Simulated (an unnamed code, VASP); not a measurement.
**Cross-check of Ni (linear Ni chain, spacing 2.168 A) between VASP and the unnamed code**

Wanted: the spread between two codes on one cell, functional and k mesh. The cell is taken from a series of runs on this material, whose earlier steps may have relaxed, scaled, displaced or heated it; both programs get it as it stands.

Calculated with the unnamed code; plane waves, with VASP 6.6.1 beside it; PBE.

### Step 1. Starting point

The cell holds 1 atom: 1 Ni. Its edges and angles: a = 12.000 Å, b = 12.000 Å, c = 2.168 Å, α = 90.0°, β = 90.0°, γ = 90.0°. As first built, before any earlier steps moved the atoms or strained the cell (in the runner's words): model lattice. Vacuum lies along a and b. The structure's axis is c.

### Step 2. The unnamed code: single point, PBE, pair 1

The unnamed code runs on its PAW soft_1 files.

A single point takes one fixed geometry, so differences don't come from the geometry; what else differs is listed under the comparison.

File input.yaml:

```yaml
crystal:
  lattice:
    - [12.0, 0.0, 0.0]
    - [0.0, 12.0, 0.0]
    - [0.0, 0.0, 2.168]
  atoms:
    - { symbol: Ni, position: [0.5, 0.5, 0.0], spin: 0.3 }
magnetization:
  spin_polarized: true
kpoints:
  mp_grid: { grid: [1, 1, 51] }
hamiltonian:
  xc: pbe
  pseudopotentials: { kind: paw, paw: { folder: soft_1 } }
scf:
  occupations: { method: fermi_dirac, width: 0.05 }
  max_iter: 120
  convergence: { dr2_threshold: 1.0e-08 }
  lower_state_search: "off"
basis:
  ecutwfc: 420.0
output:
  stress: true
```

On the command line:

```bash
dft run input.yaml --threads 1 --pin off --max-ram 2560MiB --backend cpu --events-out ev --progress --plain --runs-dir out
```

Numbers of over 12 decimals in the logs are rounded to 6 here.

What it wrote:

```text
Warning: output.stress: scf.convergence.dr2_threshold = 1e-8 eV is looser than the 1e-10 eV advised for a printed stress (1e-10 eV for each atom of the cell: 1). What an SCF threshold leaves in a stress goes as its square root, and in the free energy as the threshold itself, and one threshold admits the most on a small cell: [figures from the program's tests cut] Set scf.convergence.dr2_threshold to 1e-10 eV or tighter. The threshold is an SCF's pass mark: one that does not reach it within its budget of iterations ends unconverged, or closes short of it on a stop that the run arms, and scf.convergence.dr2_threshold's page says what that costs each kind of run
Engine: dft, aarch64-unknown-linux-gnu
Pseudopotentials: kind: paw
Pseudopotential: Ni, paw, valence charge 18, recommended cutoff 420 eV (normal), soft_1/Ni.paw
Functional definition: PBE
  parameter kappa = 0.804
  parameter beta = 0.066725
  exchange = pbe_x(kappa = kappa, mu = beta*pi^2/3)
  correlation = pbe_c(beta = beta)
Crystal: 1 atoms, lattice volume = 312.192 Å³
Basis set: ecut = 420 eV, 6175 PW (Γ)
Bands: 14, of which v1, the nominal top of the filled ones, is band 9 counted from 1 (8 counted from 0)
Symmetry: 16 space group operations
Space group: P4/mmm (ITA 123), of the structure as read, at distance tolerance 6.8e-5 Å
Magnetic group: BNS 123.339 (UNI 999), of the structure as read, at distance tolerance 6.8e-5 Å
k-points: 26 of 51
Non-local potential: Ni, projectors of the file, l = 0: 3, l = 1: 2, l = 2: 3, l = 3: 1
PAW form: soft (Blöchl's): semilocal exchange-correlation on the pseudo side does not see the compensation charge
PAW one-centre angular grid: Ni, 590 points (default); XC on 64 Gauss nodes
Initial density: superposition of atomic densities (neutral atoms: chi_scale 0, normalization atom)
Starting moments: Σ|m| = 0.3 μB on 1 of 1 site
Initial wavefunctions: pseudopotential atomic-orbital guess
Functional: x = pbe(κ = 0.804, μ = 0.219515), c = pbe(β = 0.066725)
SCF iter   1: F=—  HF=-5838.420197 eV  |F-HF|=—  |Δ(HF+E_count)|=         —  Δρ=4.02e-2 (↑3.59e-2 ↓4.02e-2)  dr2=1.35e1  dr2_m=1.92e-2  M=0.248 μB ∫|m|=0.249 μB  β_m=0.30  ethr=3.10e-3  ⟨swp⟩=7.2  Hψ=4969  notcnv=0
preconditioner: auto → LDOS  [metal: Δε(μ)=0.046 eV  Ē_g=9.066 eV  σ=0.050 eV  W_gap=0.22  n_scr=36 (ndim 8)  ℏωp=6.6 eV  f_vac=0.847  D(μ)=2.79/eV (n_scr^D=20)]
spin=Collinear: LDOS preconditioning applied to the charge; magnetization (m = ρ↑ − ρ↓) channel mixes plain (no charge-response kernel on spin).
SCF iter   2: F=—  HF=-5837.000981 eV  |F-HF|=—  |Δ(HF+E_count)|=    1.42e0  Δρ=9.64e-3 (↑9.64e-3 ↓7.76e-3)  dr2=7.18e-1  dr2_m=1.27e-1  M=0.499 μB ∫|m|=0.500 μB  β_m=1.00  ethr=3.10e-3  ⟨swp⟩=3.0  Hψ=1970  notcnv=0  defer=26
SCF iter   3: F=—  HF=-5836.892689 eV  |F-HF|=—  |Δ(HF+E_count)|=   1.08e-1  Δρ=1.42e-2 (↑1.42e-2 ↓4.24e-3)  dr2=7.32e-1  dr2_m=2.15e-1  M=0.799 μB ∫|m|=0.802 μB  β_m=1.00  ethr=3.10e-3  ⟨swp⟩=2.5  Hψ=1035  notcnv=0  defer=26
SCF iter   4: F=—  HF=-5836.738792 eV  |F-HF|=—  |Δ(HF+E_count)|=   1.54e-1  Δρ=7.68e-3 (↑7.68e-3 ↓6.68e-3)  dr2=3.17e-2  dr2_m=1.33e-1  M=1.029 μB ∫|m|=1.033 μB  β_m=1.00  ethr=3.10e-3  ⟨swp⟩=3.1  Hψ=1177  notcnv=0  defer=26
SCF iter   5: F=—  HF=-5836.770848 eV  |F-HF|=—  |Δ(HF+E_count)|=   3.21e-2  Δρ=4.42e-3 (↑1.79e-3 ↓4.42e-3)  dr2=2.90e-2  dr2_m=2.26e-2  M=1.115 μB ∫|m|=1.120 μB  β_m=1.00  ethr=1.76e-4  ⟨swp⟩=2.8  Hψ=1517  notcnv=0  defer=24
SCF iter   6: F=—  HF=-5836.838533 eV  |F-HF|=—  |Δ(HF+E_count)|=   6.77e-2  Δρ=1.83e-3 (↑5.24e-4 ↓1.83e-3)  dr2=3.09e-3  dr2_m=2.39e-3  M=1.120 μB ∫|m|=1.127 μB  β_m=0.30  ethr=1.61e-4  ⟨swp⟩=3.1  Hψ=1333  notcnv=0  defer=16
Mixer restart at iter 6: flushing history
spin-set hold released at iteration 6 (site moments contracting): the magnetisation degrees of freedom join the quasi-Newton model from the next iteration; the mixer history was flushed
SCF iter   7: F=—  HF=-5836.887433 eV  |F-HF|=—  |Δ(HF+E_count)|=   4.89e-2  Δρ=1.54e-3 (↑7.36e-4 ↓1.54e-3)  dr2=1.66e-3  dr2_m=3.42e-3  M=1.132 μB ∫|m|=1.144 μB  β_m=0.65  ethr=1.72e-5  ⟨swp⟩=2.0  Hψ=1397  notcnv=0  defer=16
SCF iter   8: F=—  HF=-5836.941314 eV  |F-HF|=—  |Δ(HF+E_count)|=   5.39e-2  Δρ=1.05e-3 (↑9.54e-4 ↓1.05e-3)  dr2=2.34e-3  dr2_m=1.28e-3  M=1.137 μB ∫|m|=1.167 μB  β_m=0.62  ethr=9.23e-6  ⟨swp⟩=2.4  Hψ=1449  notcnv=0  defer=16
SCF iter   9: F=—  HF=-5836.941580 eV  |F-HF|=—  |Δ(HF+E_count)|=   2.67e-4  Δρ=8.01e-4 (↑1.01e-4 ↓8.01e-4)  dr2=1.12e-3  dr2_m=5.48e-4  M=1.143 μB ∫|m|=1.178 μB  β_m=0.69  ethr=9.23e-6  ⟨swp⟩=2.0  Hψ=1541  notcnv=0  defer=16
SCF iter  10: F=—  HF=-5836.941606 eV  |F-HF|=—  |Δ(HF+E_count)|=   2.60e-5  Δρ=2.80e-4 (↑1.90e-4 ↓2.80e-4)  dr2=8.69e-5  dr2_m=8.35e-5  M=1.139 μB ∫|m|=1.175 μB  β_m=0.59  ethr=6.22e-6  ⟨swp⟩=2.1  Hψ=947  notcnv=0  defer=16
SCF iter  11: F=—  HF=-5836.941659 eV  |F-HF|=—  |Δ(HF+E_count)|=   5.28e-5  Δρ=9.54e-5 (↑3.83e-5 ↓9.54e-5)  dr2=1.89e-5  dr2_m=9.36e-6  M=1.139 μB ∫|m|=1.175 μB  β_m=0.66  ethr=4.83e-7  ⟨swp⟩=2.5  Hψ=1183  notcnv=0  defer=16
SCF iter  12: F=—  HF=-5836.941706 eV  |F-HF|=—  |Δ(HF+E_count)|=   4.69e-5  Δρ=1.08e-5 (↑1.03e-5 ↓1.08e-5)  dr2=7.77e-7  dr2_m=1.43e-7  M=1.138 μB ∫|m|=1.175 μB  β_m=0.83  ethr=1.05e-7  ⟨swp⟩=1.9  Hψ=1029  notcnv=0  defer=16
SCF iter  13: F=—  HF=-5836.941729 eV  |F-HF|=—  |Δ(HF+E_count)|=   2.25e-5  Δρ=8.17e-6 (↑8.79e-7 ↓8.17e-6)  dr2=3.11e-8  dr2_m=5.14e-8  M=1.138 μB ∫|m|=1.175 μB  β_m=0.92  ethr=4.32e-9  ⟨swp⟩=2.1  Hψ=908  notcnv=0  defer=16
SCF iter  14: F=—  HF=-5836.941729 eV  |F-HF|=—  |Δ(HF+E_count)|=   2.05e-7  Δρ=1.07e-5 (↑3.04e-7 ↓1.07e-5)  dr2=4.87e-8  dr2_m=8.51e-8  M=1.138 μB ∫|m|=1.175 μB  β_m=0.92  ethr=5.56e-11  ⟨swp⟩=4.0  Hψ=2108  notcnv=0
SCF iter  15: F=—  HF=-5836.941728 eV  |F-HF|=—  |Δ(HF+E_count)|=   3.07e-7  Δρ=3.58e-6 (↑8.60e-7 ↓3.58e-6)  dr2=1.81e-8  dr2_m=7.70e-9  M=1.138 μB ∫|m|=1.175 μB  β_m=0.96  ethr=1.73e-10  ⟨swp⟩=2.0  Hψ=1174  notcnv=0  defer=16
SCF iter  16: F=-5836.941728 eV  HF=-5836.941728 eV  |F-HF|=8.93e-10  |Δ(HF+E_count)|=   8.93e-9  Δρ=5.42e-7 (↑2.53e-7 ↓5.42e-7)  dr2=8.42e-10  dr2_m=1.16e-10  M=1.138 μB ∫|m|=1.175 μB  ethr=5.56e-11  ⟨swp⟩=3.8  Hψ=1998  notcnv=0
SCF 1 converged in 16 iterations: F = -5836.941728 eV  dr2 = 8.42e-10
  greatest PAW one-centre occupation: 1.001 electrons in one spin orbital (limit 2), on the Ni atom at site 0 (counted from 0), in its partial waves of l = 1
SCF converged after 16 iterations
Magnetization: 1.1383 μB (9.5691 up, 8.4309 down)
Absolute magnetization: 1.1752 μB (∫|ρ↑−ρ↓|, with the PAW one-centre terms)
Spin contamination: 0.0077 ħ² per cell (⟨S²⟩ above its minimum at these occupations)
Per-site moments (μB) at R_I (Å): [(1.094949, 0.894300)]
Free energy (F): -5836.941728 eV
Harris-Foulkes:  -5836.941728 eV  (|F-HF|=8.93e-10)
Internal energy: -5836.911094 eV  (E = F + TS)
E sigma→0 (E₀):  -5836.926411 eV
Entropy (-TS):   -0.030635 eV (-30.635 meV/atom)
Fermi energy:    -4.162471 eV
--- Per-component energies (eV) ---
  E_band       = -672.417178
  E_kinetic    = 336.674533
  E_local      = -9659.520160  (includes V_loc(G=0)·N_el)
  E_nonlocal   = -110.351053
  E_hartree    = 4757.065572
  E_xc         = -108.673669
  E_vxc        = -139.786279  (∫ρ·V_xc dr)
  E_paw        = -1664.639651  (= ΣΔE_a)
  E_vpaw       = -613.563726  (= ΣTr[D̂ρ^β])
  E_aug_tail   = 0.000919  (compensation charges beyond the density's cutoff)
  E_ewald      = 612.532414
  E_smearing   = -0.030635  (= −TS)
  E_closure    = -0.000000  (closes the sum)
  Σ components = -5836.941728   (vs F -5836.941728, Δ=0.00e0)
--- Stress (GPa, compression-positive) ---
       -0.000098       0.000000       0.000000
        0.000000      -0.000098       0.000000
        0.000000       0.000000       0.067896
  P = ⅓ Tr σ = 0.0226 GPa (0.226 kbar)
```

The job ended after 15 s (1 thread of Arm Neoverse V2, shared host; peak memory 0.54 GiB).

### Step 3. VASP: single point, PBE, pair 1

The same cell, functional, mesh and smearing now go to VASP, with its own data sets.

Lines of VASP's logs that name or quote its potential files are left out.

File INCAR:

```
SYSTEM = Ni
PREC = Accurate
ENCUT = 600
EDIFF = 1E-06
NELM = 200
ISMEAR = -1
SIGMA = 0.05
LREAL = .FALSE.
ALGO = Normal
GGA = PE
NBANDS = 12
ISPIN = 2
MAGMOM = 1.09
LASPH = .TRUE.
LMAXMIX = 4
LORBIT = 11
LWAVE = .FALSE.
LCHARG = .FALSE.
ISIF = 2
GGA_COMPAT = .FALSE.
KPAR = 2
```

File POSCAR:

```
Ni
1.0
   12.0000000000      0.0000000000      0.0000000000
    0.0000000000     12.0000000000      0.0000000000
    0.0000000000      0.0000000000      2.1680000000
Ni
1
Direct
    0.5000000000      0.5000000000      0.0000000000
```

File KPOINTS:

```
Automatic mesh
0
Gamma
1 1 51
0 0 0
```

PAW data sets: Ni (PBE family, release 64).

On the command line:

```bash
mpirun -np 2 vasp_std
```

What it wrote:

```text
[banner, memory and clock lines left out]
running    2 mpi-ranks, on    1 nodes
 distrk:  each k-point on    1 cores,    2 groups
 distr:  one band on    1 cores,    1 groups

 POSCAR found type information on POSCAR Ni
 POSCAR found :  1 types and       1 ions
 LDA part: xc-table for (Slater+PW92), standard interpolation
 POSCAR, INCAR and KPOINTS ok, starting setup
 FFT: planning ... GRIDC
 FFT: planning ... GRID_SOFT
 FFT: planning ... GRID
 WAVECAR not read
 entering main loop
       N       E                     dE             d eps       ncg     rms          rms(c)
DAV:   1     0.450510468658E+02    0.45051E+02   -0.31111E+03  1248   0.581E+02
DAV:   2    -0.126181414298E+01   -0.46313E+02   -0.40566E+02  1428   0.130E+02
DAV:   3    -0.292759906674E+01   -0.16658E+01   -0.16224E+01  1520   0.276E+01
DAV:   4    -0.294859007705E+01   -0.20991E-01   -0.20934E-01  1520   0.431E+00
DAV:   5    -0.294905766276E+01   -0.46759E-03   -0.46756E-03  1480   0.453E-01    0.587E+00
DAV:   6    -0.301264836862E+01   -0.63591E-01   -0.57140E+00  1532   0.316E+01    0.684E+00
DAV:   7    -0.270910130281E+01    0.30355E+00   -0.14930E+00  1588   0.148E+01    0.170E+00
DAV:   8    -0.271359202083E+01   -0.44907E-02   -0.59771E-02  1396   0.161E+00    0.121E+00
DAV:   9    -0.270775103081E+01    0.58410E-02   -0.16530E-02  1324   0.151E+00    0.600E-01
DAV:  10    -0.270445657261E+01    0.32945E-02   -0.60757E-03  1328   0.668E-01    0.299E-01
DAV:  11    -0.270567965029E+01   -0.12231E-02   -0.11926E-03  1468   0.346E-01    0.952E-02
DAV:  12    -0.270590538957E+01   -0.22574E-03   -0.22768E-04  1432   0.167E-01    0.461E-02
DAV:  13    -0.270640838981E+01   -0.50300E-03   -0.14808E-04  1296   0.987E-02    0.354E-02
DAV:  14    -0.270650122817E+01   -0.92838E-04   -0.13233E-05  1416   0.311E-02    0.490E-02
[...]
DAV:  20    -0.270681886333E+01   -0.31535E-04   -0.72374E-06  1272   0.244E-02    0.291E-03
DAV:  21    -0.270687769070E+01   -0.58827E-04   -0.48087E-06  1356   0.144E-02    0.143E-03
DAV:  22    -0.270689530417E+01   -0.17613E-04   -0.16000E-06  1336   0.925E-03    0.794E-04
DAV:  23    -0.270690502521E+01   -0.97210E-05   -0.52746E-07  1376   0.759E-03    0.504E-04
DAV:  24    -0.270691362417E+01   -0.85990E-05   -0.10031E-06  1288   0.459E-03    0.407E-04
DAV:  25    -0.270691762064E+01   -0.39965E-05   -0.15780E-07  1312   0.247E-03    0.194E-04
DAV:  26    -0.270692148672E+01   -0.38661E-05   -0.21749E-07  1296   0.176E-03    0.736E-05
DAV:  27    -0.270692236234E+01   -0.87562E-06   -0.10205E-07  1300   0.956E-04
   1 F= -.27069224E+01 E0= -.26914081E+01  d E =-.310285E-01  mag=     1.1335
```

From OUTCAR (step 3):

```text
ion  position               nearest neighbor table
   1  0.500  0.500  0.000-

  LATTYP: Found a simple tetragonal cell.
 ALAT       =    12.0000000000
 C/A-ratio  =     0.1806666667

 Subroutine GETGRP returns: Found 16 space group operations
 (whereof 16 operations were pure point group operations)

The static configuration has the point symmetry D_4h.

 Found     26 irreducible k-points:

   k-points           NKPTS =     26   k-points in BZ     NKDIM =     26   number of bands    NBANDS=     12

   dimension x,y,z NGX =    96 NGY =   96 NGZ =   18
   dimension x,y,z NGXF=   192 NGYF=  192 NGZF=   36

   ENCUT  =  600.0 eV  44.10 Ry    6.64 a.u.  23.97 23.97  4.33*2*pi/ulx,y,z

   NELECT =      10.0000    total number of electrons

 k-points in reciprocal lattice and weights: Automatic mesh
   0.00000000  0.00000000  0.00000000       0.020
   0.00000000  0.00000000  0.01960784       0.039
   0.00000000  0.00000000  0.03921569       0.039
   0.00000000  0.00000000  0.05882353       0.039
   0.00000000  0.00000000  0.07843137       0.039
   0.00000000  0.00000000  0.09803922       0.039
   0.00000000  0.00000000  0.11764706       0.039
   0.00000000  0.00000000  0.13725490       0.039
   0.00000000  0.00000000  0.15686275       0.039
[...]
0.00000000  0.00000000  0.47058824       0.039
   0.00000000  0.00000000  0.49019608       0.039

 average (electrostatic) potential at core
       1 -95.3600

 E-fermi :  -4.4673

 spin component 1
 k-point     1 :       0.0000    0.0000    0.0000
  band No.  band energies     occupation
    ...
      2      -6.2744      1.00000
      3      -5.9929      1.00000
      4      -5.9928      1.00000
      5      -5.1143      1.00000
      6      -5.1143      1.00000
      7      -2.0267      0.00000
      8      -2.0267      0.00000
      9       0.2056      0.00000
     10       0.9626      0.00000
     11       1.5030      0.00000
    ...

 k-point     2 :       0.0000    0.0000    0.0196
  band No.  band energies     occupation
    ...
      2      -6.2670      1.00000
      3      -5.9908      1.00000
      4      -5.9907      1.00000
      5      -5.1290      1.00000
      6      -5.1290      1.00000
      7      -2.0069      0.00000
      8      -2.0069      0.00000
      9       0.2177      0.00000
     10       0.9748      0.00000
     11       1.5159      0.00000
    ...

 k-point     3 :       0.0000    0.0000    0.0392
  band No.  band energies     occupation
    ...
      2      -6.2449      1.00000
      3      -5.9845      1.00000
      4      -5.9844      1.00000
      5      -5.1721      1.00000
      6      -5.1721      1.00000
      7      -1.9483      0.00000
      8      -1.9483      0.00000
      9       0.2539      0.00000
     10       1.0113      0.00000
     11       1.5548      0.00000
    ...

 k-point     4 :       0.0000    0.0000    0.0588
  band No.  band energies     occupation
    ...
      2      -6.2081      1.00000
      3      -5.9742      1.00000
      4      -5.9741      1.00000
      5      -5.2407      1.00000
      6      -5.2407      1.00000
      7      -1.8534      0.00000
      8      -1.8534      0.00000
      9       0.3143      0.00000
     10       1.0723      0.00000
     11       1.6195      0.00000
    ...

 k-point     5 :       0.0000    0.0000    0.0784
  band No.  band energies     occupation
    ...
      2      -6.1563      1.00000
      3      -5.9599      1.00000
      4      -5.9598      1.00000
      5      -5.3309      1.00000
      6      -5.3309      1.00000
      7      -1.7252      0.00000
      8      -1.7252      0.00000
      9       0.3989      0.00000
     10       1.1576      0.00000
     11       1.7099      0.00000
    ...

 k-point     6 :       0.0000    0.0000    0.0980
  band No.  band energies     occupation
    ...
      2      -6.0896      1.00000
      3      -5.9419      1.00000
      4      -5.9418      1.00000
      5      -5.4383      1.00000
      6      -5.4383      1.00000
      7      -1.5672      0.00000
      8      -1.5672      0.00000
      9       0.5077      0.00000
     10       1.2673      0.00000
     11       1.8258      0.00000
    ...

  Total       -0.0074413     -0.0074413      0.1539557     -0.0000000      0.0000000      0.0000000
  in kB       -0.0381891     -0.0381891      0.7901046     -0.0000000      0.0000000      0.0000000
  external PRESSURE =       0.2379088 kB  Pullay stress =       0.0000000 kB

  energy-cutoff  :      600.00
  volume of cell :      312.19
      direct lattice vectors                 reciprocal lattice vectors
    12.000000000  0.000000000  0.000000000     0.083333333  0.000000000  0.000000000
     0.000000000 12.000000000  0.000000000     0.000000000  0.083333333  0.000000000
     0.000000000  0.000000000  2.168000000     0.000000000  0.000000000  0.461254613

 POSITION                                       TOTAL-FORCE (eV/Angst)
 -----------------------------------------------------------------------------------
      6.00000      6.00000      0.00000         0.000000      0.000000      0.000000
 -----------------------------------------------------------------------------------
    total drift:                                0.000000      0.000000     -0.000000

  FREE ENERGIE OF THE ION-ELECTRON SYSTEM (eV)
  ---------------------------------------------------
  free  energy   TOTEN  =        -2.7069223623 eV

  energy  without entropy=       -2.6758938144  energy(sigma->0) =       -2.69140809

 total charge
# of ion       s       p       d       tot
------------------------------------------
    1        0.546   0.148   8.328   9.022

 magnetization (x)
# of ion       s       p       d       tot
------------------------------------------
    1        0.031  -0.003   1.083   1.112

[... 6 further parts left out ...]
```

The cell holds one magnetic atom, so no antiferromagnetic order fits into it.

### Step 4. Comparison

Known differences besides the potentials themselves: VASP starts from the moments at which the unnamed code ended; the data sets hold 18 valence electrons in the unnamed code (on its PAW soft_1 files) and 10 in VASP; the cutoff is 420 eV in the unnamed code and 600 eV in VASP; site moments are counted in spheres of each program's own size. Total energies have different zeros and are not compared.

The two programs side by side:

```
          quantity  unnamed  VASP  difference
    pressure (GPa)    0.02  0.02        0.00
 total moment (μB)    1.14  1.13        0.00
moment on Ni1 (μB)    1.09  1.11       -0.02
```

Where the cell holds vacuum, a pressure given here is an average over it and none of the material.

### Step 5. The unnamed code: single point, PBE, pair 2

A single point takes one fixed geometry, so differences don't come from the geometry; what else differs is listed under the comparison.

The cell is taken from a series of runs on this material, whose earlier steps may have relaxed, scaled, displaced or heated it; both programs get it as it stands.

input.yaml: that of step 2 with these lines changed.

```diff
@@ -4,5 +4,5 @@
     - [0.0, 12.0, 0.0]
-    - [0.0, 0.0, 2.168]
+    - [0.0, 0.0, 2.2764]
   atoms:
-    - { symbol: Ni, position: [0.5, 0.5, 0.0], spin: 0.3 }
+    - { symbol: Ni, position: [0.5, 0.5, 0.0], spin: 1.0 }
 magnetization:
```

On the command line:

```bash
dft run input.yaml --threads 1 --pin off --max-ram 2560MiB --backend cpu --events-out ev --progress --plain --runs-dir out
```

What it wrote:

```text
[...]
Crystal: 1 atoms, lattice volume = 327.802 Å³
Basis set: ecut = 420 eV, 6431 PW (Γ)
Bands: 14, of which v1, the nominal top of the filled ones, is band 9 counted from 1 (8 counted from 0)
Symmetry: 16 space group operations
[...]
k-points: 26 of 51
[...]
Internal energy: -5836.870153 eV  (E = F + TS)
E sigma→0 (E₀):  -5836.888197 eV
Entropy (-TS):   -0.036090 eV (-36.090 meV/atom)
Fermi energy:    -4.183021 eV
[...]
--- Stress (GPa, compression-positive) ---
       -0.000130       0.000000       0.000000
        0.000000      -0.000130       0.000000
        0.000000       0.000000      -0.725674
  P = ⅓ Tr σ = -0.2420 GPa (-2.420 kbar)
[key lines of the parts left out:]
SCF converged after 16 iterations
Magnetization: 1.1571 μB (9.5786 up, 8.4214 down)
Free energy (F): -5836.906242 eV
```

Run time: 15 s. Hardware: 1 thread of Arm Neoverse V2, shared host; peak memory 0.55 GiB.

(Part 1 of 2 ends here.)

[Lines on the potential files, build, host, timing and source positions are cut from VASP's logs without a mark.]

[Logs are printed without paths, hosts, clocks, repeated set-up lines and the standing remarks that a program may print on its own settings, such as how far it seeks lower states.]

[Hosts, paths, dates, database ids (printed as entryN), source tags and the programs' standing remarks are cut or masked in the printed files.]

[VASP runs that did not converge can be left out without a line of their own.]
